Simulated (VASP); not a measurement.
Input:

```
CELL_PARAMETERS angstrom
      4.01699     0.00000     0.00000
      0.00000     4.02240     0.00000
      0.00000     0.00000     4.07108
ATOMIC_POSITIONS crystal
  Tl 0.00000 0.00000 0.00000
  Br 0.52273 0.50000 0.50000
```

The numbers are results of TPSS meta-GGA, VASP's PBE PAW potentials (set 64) (plane waves; VASP 6.6.1), not measurements. Numerical set-up: 400 eV cut-off, 6×6×6 Γ-centred mesh, Gaussian smearing of 0.050 eV, potentials Tl_d Br.

### Question
Predict the energy per atom (σ→0).

### Answer

```
Property                        Value
---------------------  --------------
energy per atom (σ→0)  -6.806 eV/atom
```

The compound is TlBr in the CsCl type structure. The cell was not relaxed at this level, atoms are displaced from their ideal sites. The run is one of a series of settings (GGA removed, LMIXTAU = .TRUE., METAGGA = TPSS against the base run), some of them coarse on purpose.
